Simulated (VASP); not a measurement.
Calculation: PBEsol GGA, VASP's PBE PAW potentials (set 64) (plane waves; VASP).

VASP ran on this input.

### POSCAR
```
PrS
5.807180
  0.0000000000   0.5000000000   0.5000000000
  0.5000000000   0.0000000000   0.5000000000
  0.5000000000   0.5000000000   0.0000000000
Pr S
1 1
Cart
  0.0000000000   0.0000000000   0.0000000000
  0.5000000000   0.5000000000   0.5000000000
```

**INCAR**
```
! general
SYSTEM  = PrS
PREC    = Accurate
ENCUT   = 300   ! plane-wave cut-off (eV)
LREAL   = .FALSE.   ! projection in real space or not
LASPH   = .TRUE.   ! aspherical one-centre terms

! electronic loop
EDIFF   = 1E-6   ! SCF stop (eV)
NELM    = 100   ! most electronic steps
ALGO    = Normal   ! blocked Davidson
LMAXMIX = 6   ! l cut-off of mixed one-centre charges

! smearing
ISMEAR  = 0
SIGMA   = 0.136   ! width (eV)

! functional
GGA     = PS   ! PBEsol

! spin
ISPIN   = 2

! ions
ISIF    = 2   ! forces and stress, cell fixed

! output
LWAVE   = .FALSE.
LCHARG  = .FALSE.
LORBIT  = 11   ! lm-projected
```

File KPOINTS:
```
Automatic
0
G
  13 13 13
0 0 0
```

POTCAR, in this order: Pr S (PBE.64 set). Program: vasp_std. The INCAR's line for the spin-polarised start is left out here.

At this cut-off the stress carries a Pulay error, which pulls relaxed volumes low. The run has a spin-polarised start. Other spin orders were not tried in this run.

### Question
Predict the energy per atom (σ→0), cell moment, pressure, band gap (on the k-mesh).

### Answer

- energy per atom (σ→0) = -7.340 eV/atom
- cell moment = 2.48 μB
- band gap (on the k-mesh) = none (metal, semimetal or under 0.01 eV)
- pressure = -6.54 GPa

**OSZICAR**
```
...
DAV:  15    -0.147220354309E+02   -0.28340E-03   -0.86947E-04  8382   0.240E-01    0.949E-02
DAV:  16    -0.147220748220E+02   -0.39391E-04   -0.43296E-04  7694   0.130E-01    0.878E-02
DAV:  17    -0.147220889362E+02   -0.14114E-04   -0.43879E-05  7148   0.641E-02    0.406E-02
DAV:  18    -0.147220856327E+02    0.33035E-05   -0.16639E-05  6634   0.337E-02    0.120E-02
DAV:  19    -0.147220885954E+02   -0.29627E-05   -0.37869E-06  4630   0.178E-02    0.915E-03
DAV:  20    -0.147220859769E+02    0.26185E-05   -0.12315E-06  4374   0.142E-02    0.210E-03
DAV:  21    -0.147220865895E+02   -0.61265E-06   -0.59825E-07  4140   0.823E-03
   1 F= -.14722087E+02 E0= -.14679069E+02  d E =-.860351E-01  mag=     2.4827
```

The structure comes from a computed database's PrS entry (Fm-3m); how it stands against other phases isn't given here. The cell was not relaxed at this level.
